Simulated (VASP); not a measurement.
# KCo15 in VASP: single point with PBEsol

Aim: the single point of KCo15 with PBEsol.

Program: VASP 6.6.1. These are calculated values, not measurements. Logs are shortened: lines on timing, memory, paths and dates and some standing lists are left out, and cuts for length are marked.

## Step 1: The cell of the first run

The cell holds a slab with vacuum, 16 atoms: a = 5.020 Å, b = 5.020 Å, c = 24.639 Å, α = 90.00°, β = 90.00°, γ = 60.00°.

## Step 2: Single point, PBEsol, collinear spin, ferromagnetic start

File INCAR:

```
ALGO     = Normal         # electronic algorithm
DIPOL    = 0.5 0.5 0.471
EDIFF    = 1E-7           # SCF threshold, eV
ENCUT    = 520            # plane-wave cutoff, eV
GGA      = PS             # functional
IDIPOL   = 3            
ISIF     = 2              # what is computed and relaxed
ISMEAR   = -1             # smearing method
ISPIN    = 2              # spin polarisation
KPAR     = 4            
LASPH    = T              # aspherical terms in the spheres
LCHARG   = T              # write CHGCAR
LDIPOL   = T            
LMAXMIX  = 4              # l up to which the mixer works
LORBIT   = 11             # projections on sites
LREAL    = Auto         
LVACPOTAV= T            
LVHAR    = T            
LWAVE    = F              # write WAVECAR
MAGMOM   = 1.7 1.7 1.7 1.7 1.7 1.7 1.7 1.7 1.7 1.7 1.7 1.7 1.7 1.7 1.7 0 # initial moments
NBANDS   = 90             # bands
NELM     = 150            # most SCF steps
PREC     = Accurate       # precision mode
SIGMA    = 0.1            # smearing width, eV
```

File KPOINTS:

```
k-points
0
Gamma
  7 7 1
```

File POSCAR:

```
KCo15
1.0
    5.0200000000      0.0000000000      0.0000000000
    2.5100000000      4.3474475270      0.0000000000
    0.0000000000      0.0000000000     24.6388300000
Co K
15 1
Direct
    0.3333333333      0.3333333333      0.3449839136
    0.3333333333      0.8333333333      0.3449839136
    0.8333333333      0.3333333333      0.3449839136
    0.8333333333      0.8333333333      0.3449839136
    0.0000000000      0.0000000000      0.4276018788
    0.0000000000      0.5000000000      0.4276018788
    0.5000000000      0.0000000000      0.4276018788
    0.5000000000      0.5000000000      0.4276018788
    0.3375368939      0.3375368939      0.5081033056
    0.3375368939      0.8249262122      0.5081033056
    0.8249262122      0.3375368939      0.5081033056
    0.8333333333      0.8333333333      0.5057884228
    0.0019921165      0.0019921165      0.5822288971
    0.0019921165      0.4960157669      0.5822288971
    0.4960157669      0.0019921165      0.5822288971
    0.5000000000      0.5000000000      0.6680285068
```

Potentials or basis: VASP PAW PBE potentials, release 64 (Co, K_sv).

Started as:

```console
$ cat potpaw_PBE.64/Co/POTCAR potpaw_PBE.64/K_sv/POTCAR > POTCAR
$ mpirun -np 4 vasp_std > vasp.out
```

OUTCAR:

```text
EDIFF = 1E-7
   ENCUT = 520
   GGA = PS
   ISIF = 2
   ISMEAR = -1
   ISPIN = 2
   LASPH = T
   LORBIT = 11
   LREAL = Auto
   NELM = 150
   PREC = Accurate

 ion  position               nearest neighbor table
   1  0.333  0.333  0.345-   6 2.50   7 2.50   8 2.50   3 2.51   3 2.51   2 2.51   4 2.51   2 2.51
                             4 2.51
   2  0.333  0.833  0.345-   5 2.50   8 2.50   7 2.50   4 2.51   4 2.51   1 2.51   3 2.51   3 2.51
                             1 2.51
   3  0.833  0.333  0.345-   8 2.50   5 2.50   6 2.50   1 2.51   1 2.51   2 2.51   4 2.51   4 2.51
                             2 2.51
   4  0.833  0.833  0.345-   7 2.50   6 2.50   5 2.50   2 2.51   2 2.51   1 2.51   3 2.51   1 2.51
                             3 2.51
   5  0.000  0.000  0.428-  12 2.41  10 2.47  11 2.47   2 2.50   3 2.50   4 2.50   7 2.51   7 2.51
                             6 2.51   8 2.51   6 2.51   8 2.51
   6  0.000  0.500  0.428-  12 2.41  11 2.47   9 2.47   1 2.50   4 2.50   3 2.50   8 2.51   8 2.51
                             5 2.51   7 2.51   7 2.51   5 2.51
   7  0.500  0.000  0.428-  12 2.41  10 2.47   9 2.47   4 2.50   1 2.50   2 2.50   5 2.51   5 2.51
                             6 2.51   8 2.51   8 2.51   6 2.51
   8  0.500  0.500  0.428-   9 2.44  11 2.44  10 2.44   3 2.50   2 2.50   1 2.50   6 2.51   6 2.51
                             5 2.51   7 2.51   5 2.51   7 2.51
   9  0.338  0.338  0.508-  14 2.34  15 2.34   8 2.44  11 2.45  10 2.45   6 2.47   7 2.47  12 2.51
                            12 2.51  11 2.57  10 2.57
  10  0.338  0.825  0.508-  15 2.34  13 2.34   8 2.44   9 2.45  11 2.45   7 2.47   5 2.47  12 2.51
                            12 2.51  11 2.57   9 2.57
  11  0.825  0.338  0.508-  14 2.34  13 2.34   8 2.44   9 2.45  10 2.45   6 2.47   5 2.47  12 2.51
                            12 2.51   9 2.57  10 2.57
  12  0.833  0.833  0.506-  15 2.39  13 2.39  14 2.39   7 2.41   6 2.41   5 2.41  10 2.51  11 2.51
                             9 2.51   9 2.51  10 2.51  11 2.51
  13  0.002  0.002  0.582-  10 2.34  11 2.34  12 2.39  15 2.48  14 2.48  15 2.54  14 2.54  16 3.28
                            16 3.28
  14  0.002  0.496  0.582-  11 2.34   9 2.34  12 2.39  13 2.48  15 2.48  13 2.54  15 2.54  16 3.28
                            16 3.28
  15  0.496  0.002  0.582-  10 2.34   9 2.34  12 2.39  13 2.48  14 2.48  13 2.54  14 2.54  16 3.28
                            16 3.28
  16  0.500  0.500  0.668-  14 3.28  15 3.28  13 3.28  13 3.28  14 3.28  15 3.28

  LATTYP: Found a hexagonal cell.
 ALAT       =     5.0200000000
 C/A-ratio  =     4.9081334661

  Lattice vectors:

 A1 = (  -2.5100000000,  -4.3474475270,   0.0000000000)
 A2 = (   5.0200000000,   0.0000000000,   0.0000000000)
 A3 = (   0.0000000000,   0.0000000000,  24.6388300000)

Analysis of symmetry for initial positions (statically):
=====================================================================
 Subroutine PRICEL returns:
 Original cell was already a primitive cell.

 Routine SETGRP: Setting up the symmetry group for a
 hexagonal supercell.

 Subroutine GETGRP returns: Found  6 space group operations
 (whereof  2 operations were pure point group operations)
 out of a pool of 24 trial point group operations.

The static configuration has the point symmetry C_1h.
 The point group associated with its full space group is C_3v.

Analysis of symmetry for dynamics (positions and initial velocities):
=====================================================================
 Subroutine PRICEL returns:
 Original cell was already a primitive cell.

 Routine SETGRP: Setting up the symmetry group for a
 hexagonal supercell.

 Subroutine GETGRP returns: Found  6 space group operations
 (whereof  2 operations were pure point group operations)
 out of a pool of 24 trial point group operations.

The dynamic configuration has the point symmetry C_1h.
 The point group associated with its full space group is C_3v.

Analysis of structural, dynamic, and magnetic symmetry:
=====================================================================
 Subroutine PRICEL returns:
 Original cell was already a primitive cell.

 Routine SETGRP: Setting up the symmetry group for a
 hexagonal supercell.

 Subroutine GETGRP returns: Found  6 space group operations
 (whereof  2 operations were pure point group operations)
 out of a pool of 24 trial point group operations.

The overall configuration has the point symmetry C_1h.
 The point group associated with its full space group is C_3v.

 Subroutine INISYM returns: Found  6 space group operations
 (whereof  2 operations are pure point group operations),
[... 104 lines left out ...]
   LASPH  =      T    aspherical Exc in radial PAW
   ENCUT  =  520.0 eV  38.22 Ry    6.18 a.u.   9.33  9.33 45.81*2*pi/ulx,y,z
   NELM   =    150;   NELMIN=  2; NELMDL= -5     # of ELM steps
   EDIFF  = 0.1E-06   stopping-criterion for ELM
   LREAL  =      T    real-space projection
   EDIFFG = 0.1E-05   stopping-criterion for IOM
   NSW    =      0    number of steps for IOM
   IBRION =     -1    ionic relax: 0-MD 1-quasi-New 2-CG
   NFREE  =      0    steps in history (QN), initial steepest desc. (CG)
   ISIF   =      2    stress and relaxation
   ISYM   =      2    0-nonsym 1-usesym 2-fastsym
   POTIM  = 0.5000    time-step for ionic-motion
   TEBEG  =    0.0;   TEEND  =   0.0 temperature during run
   PSTRESS=    0.0 pullay stress
   NELECT =     144.0000    total number of electrons
   NUPDOWN=      -1.0000    fix difference up-down
   EMIN   =  10.00;   EMAX   =-10.00  energy-range for DOS
   EFERMI =   0.00;   METHOD = LEGACY
   ISMEAR =    -1;   SIGMA  =   0.10  broadening in eV -4-tet -1-fermi 0-gaus
   EFERMI_NEDOS =   21; number of points for ismear=-14 and -15
   IALGO  =     38    algorithm
   IMIX   =      4    mixing-type and parameters
     AMIX     =   0.40;   BMIX     =  1.00
     AMIX_MAG =   1.60;   BMIX_MAG =  1.00
  volume/ion in A,a.u.               =      33.61       226.80
  Fermi-wavevector in a.u.,A,eV,Ry     =   1.055220  1.994076 15.149936  1.113489
  Thomas-Fermi vector in A             =   2.190410
   LORBIT       =     11    0 simple, 1 ext, 2 COOP (PROOUT), +10 PAW based schemes
   GGA     = PS    functional components
   LHFCALC =     F    Hartree Fock is set to
   AEXX    =    0.0000 exact exchange contribution
   IVDW    =     0    specifies the selected vdW correction
   LEPSILON=     F    determine dielectric tensor
   LRPA    =     F    only Hartree local field effects (RPA)
 spin polarized calculation
  energy-cutoff  :      520.00
  volume of cell :      537.72
 maximum number of plane-waves:     14522
 NGX is ok and might be reduce to    40
   NGX = 19   NGY = 19   NGZ = 91

 dipolmoment           0.000000      0.000000      0.118085 electrons x Angstroem

 number of electron     144.0000033 magnetization      24.9368913

 dipolmoment           0.000000      0.000000     -0.402985 electrons x Angstroem

 Free energy of the ion-electron system (eV)
  ---------------------------------------------------
  ext. energy  EPLUGINS =         0.00000000
  ---------------------------------------------------
  free energy    TOTEN  =      -110.11580027 eV

  energy without entropy =     -109.53838986  energy(sigma->0) =     -109.82709506

 E-fermi :   0.9018     XC(G=0):  -5.5166

 val. band max:        0.8980613287   @ k =  -0.4286   0.2857   0.0000
 cond. band min:       0.9173263266   @ k =   0.2857   0.1429   0.0000
 fundamental gap:      0.0192649978
 Fermi energy:         0.9018136238

 spin component 1

 k-point     1 :       0.0000    0.0000    0.0000
  band No.  band energies     occupation
      1     -30.0315      1.00000
      2     -13.6459      1.00000
      3     -13.5904      1.00000
      4     -13.5904      1.00000
      5      -7.5626      1.00000
      6      -6.0348      1.00000
[... 685 lines left out ...]
     83       0.2203      0.99890
     84       0.3915      0.99396
 Fermi energy:         0.9018136238

 spin component 2

 k-point     1 :       0.0000    0.0000    0.0000
  band No.  band energies     occupation
      1     -30.0418      1.00000
      2     -13.6616      1.00000
      3     -13.6030      1.00000
      4     -13.6030      1.00000
      5      -7.4847      1.00000
      6      -5.9070      1.00000
[... 685 lines left out ...]
     83       2.0246      0.00001
     84       2.0471      0.00001
 [bands above 84 left out]

------------------------ aborting loop because EDIFF is reached ----------------------------------------

  FORCE on cell =-STRESS in cart. coord.  units (eV):
  Direction    XX          YY          ZZ          XY          YZ          ZX
  --------------------------------------------------------------------------------------
  -------------------------------------------------------------------------------------
  Total      -17.1674757    -17.1674757     -6.6592634      0.0000000      0.0000000      0.0000000
  in kB      -51.1515591    -51.1515591    -19.8416887      0.0000000      0.0000000      0.0000000
  external PRESSURE =     -40.7149356 kB  Pullay stress =       0.0000000 kB

 VOLUME and BASIS-vectors are now :
 -----------------------------------------------------------------------------
  energy-cutoff  :      520.00
  volume of cell :      537.72
      direct lattice vectors                 reciprocal lattice vectors
     5.020000000  0.000000000  0.000000000     0.199203187 -0.115010014  0.000000000
     2.510000000  4.347447527  0.000000000     0.000000000  0.230020028  0.000000000
     0.000000000  0.000000000 24.638830000     0.000000000  0.000000000  0.040586343

 POSITION                                       TOTAL-FORCE (eV/Angst)
 -----------------------------------------------------------------------------------
      2.51000      1.44915      8.50000         0.002362      0.001364      0.774737
      3.76500      3.62287      8.50000         0.000000     -0.002727      0.774737
      5.02000      1.44915      8.50000        -0.002362      0.001364      0.774737
      6.27500      3.62287      8.50000         0.000000      0.000000      0.691752
      0.00000      0.00000     10.53561         0.120301      0.069456     -0.658238
      1.25500      2.17372     10.53561        -0.000000     -0.138911     -0.658238
[... 8 lines left out ...]
      2.49500      0.00866     14.34544        -0.004201      0.002425     -0.046266
      3.76500      2.17372     16.45944         0.000000      0.000000      0.004884
 -----------------------------------------------------------------------------------
    total drift:                                0.000000      0.000000     -0.002380

  FREE ENERGIE OF THE ION-ELECTRON SYSTEM (eV)
  ---------------------------------------------------
  free  energy   TOTEN  =      -110.1158002651 eV

  energy  without entropy=     -109.5383898613  energy(sigma->0) =     -109.82709506

 vacuum level on the upper side and lower side of the slab         2.634         5.981

 total charge

# of ion       s       p       d       tot
------------------------------------------
    1        0.472   0.388   7.212   8.072
    2        0.472   0.388   7.212   8.072
    3        0.472   0.388   7.212   8.072
    4        0.471   0.389   7.212   8.071
    5        0.482   0.515   7.255   8.252
    6        0.482   0.515   7.255   8.252
[... 8 lines left out ...]
   15        0.496   0.376   7.252   8.123
   16        1.975   5.549   0.034   7.557
--------------------------------------------------
tot          9.276  12.386 108.770 130.431

 magnetization (x)

# of ion       s       p       d       tot
------------------------------------------
    1       -0.010  -0.041   1.795   1.744
    2       -0.010  -0.041   1.795   1.744
    3       -0.010  -0.041   1.795   1.744
    4       -0.011  -0.041   1.806   1.754
    5       -0.014  -0.050   1.730   1.665
    6       -0.014  -0.050   1.730   1.665
[... 8 lines left out ...]
   15       -0.007  -0.022   1.757   1.727
   16       -0.004  -0.001  -0.004  -0.009
--------------------------------------------------
tot         -0.174  -0.614  26.019  25.231
```

Run time: 26 min. Hardware: 4 MPI ranks of Intel Xeon Platinum 8259CL at 2.50GHz (Skylake/Cascade Lake), shared host; peak memory 1.2 GiB.

Results:

```yaml
Free_energy: -110.1158 eV
Largest_force: 0.893 eV/Å
Net_moment: 24.94 μB per cell
Site_moments: Co +1.74, +1.75, +1.67, +1.61, +1.48, +1.73 (each value once); K -0.01 μB
Valence_electrons_inside_the_program's_atomic_spheres: Co 8.07, 8.25, 8.27, 8.28, 8.37, 8.12 (each value once); K 7.56
```

Forces in eV/Å, atoms in the order of the input:
```
Co   0.002  0.001  0.775
Co   0.000 -0.003  0.775
Co  -0.002  0.001  0.775
Co   0.000  0.000  0.692
Co   0.120  0.069 -0.658
Co   0.000 -0.139 -0.658
Co  -0.120  0.069 -0.658
Co   0.000  0.000 -0.893
Co   0.006  0.004 -0.005
Co   0.000 -0.007 -0.005
Co  -0.006  0.004 -0.005
Co   0.000  0.000  0.001
Co   0.004  0.002 -0.046
Co   0.000 -0.005 -0.046
Co  -0.004  0.002 -0.046
K    0.000  0.000  0.005
```

Levels at points of the mesh, in eV from the Fermi level:
Spin up:
| k point | band 82 | band 83 | band 84 | band 85 | band 86 | band 87 |
| --- | --- | --- | --- | --- | --- | --- |
| (0.00, 0.00, 0.00) | -0.54 | -0.45 | -0.02 | 0.96 | 1.05 | 1.05 |
Spin down:
| k point | band 57 | band 58 | band 59 | band 60 | band 61 | band 62 | band 63 | band 64 |
| --- | --- | --- | --- | --- | --- | --- | --- | --- |
| (0.00, 0.00, 0.00) | 0.11 | 0.27 | 0.27 | 0.38 | 0.38 | 0.47 | 0.57 | 0.57 |

Caveat: the PAW data sets were made with another functional, which shifts forces and pressure a little.
